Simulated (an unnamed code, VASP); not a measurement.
# One calculation of Nb2S2N, two programs

```
Nb N S
1.0
     3.13075    0.00000    0.00000
    -1.56537    2.71131    0.00000
     0.00000    0.00000   36.11224
Nb N S
2 1 2
Direct
  0.33333 0.66667 0.50702
  0.66667 0.33333 0.43449
  0.00000 0.00000 0.47075
  0.00000 0.00000 0.55289
  0.00000 0.00000 0.38862
```

Alike in both runs: functional PBE; dispersion D3(BJ); k mesh 15 × 15 × 1; occupations gaussian, width 0.1 eV; no spin polarisation.

The unnamed code relaxed the structure, and its values are those at the end. VASP's run is a single point on that final structure, the one shown.

|  | VASP | unnamed code |
| --- | --- | --- |
| version | VASP 6.6.1 | unnamed code |
| potentials or method | VASP PAW PBE potentials, release 64 (Nb_sv, N, S) | scalar-relativistic, plane waves, PAW |
| plane-wave cutoff (eV) | 520 | 420 |
| valence electrons in the cell | 43 | 43 |

|  | VASP | unnamed code | unnamed code less VASP |
| --- | --- | --- | --- |
| gap on the k mesh at the Fermi level (eV) | none | none | - |
| rms of the force components (eV/Å) | 0.020 | 0.001 | -0.0190 |

A gap of «none» marks a metal or a gap that the smearing closes.
